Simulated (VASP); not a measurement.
Energy against volume of Be2C (antifluorite). Level of theory: optB86b-vdW, VASP's PBE PAW potentials (set 64) (plane waves; VASP 6.6.1). Run with 520 eV cut-off, 9×9×9 Γ-centred mesh, Gaussian smearing of 0.050 eV, potentials Be C.

```tsv
V (Å³/atom)	E (eV/atom)
6.589	-5.19009
6.792	-5.19413
6.996	-5.19053
7.200	-5.18024
```

### Question
Fit these four points and predict the energy of the run at 6.385 Å³/atom.

### Answer
A cubic in V^(−2/3), the third-order Birch-Murnaghan form, passes through the four points with V0 = 6.79 Å³/atom and B0 = 200 GPa, and gives -5.1772 eV/atom there. The run gave -5.1773 eV/atom, -0.1 meV/atom from the fit; all five points give B0 = 200 GPa.

The compound is Be2C in the antifluorite structure. It was relaxed first.
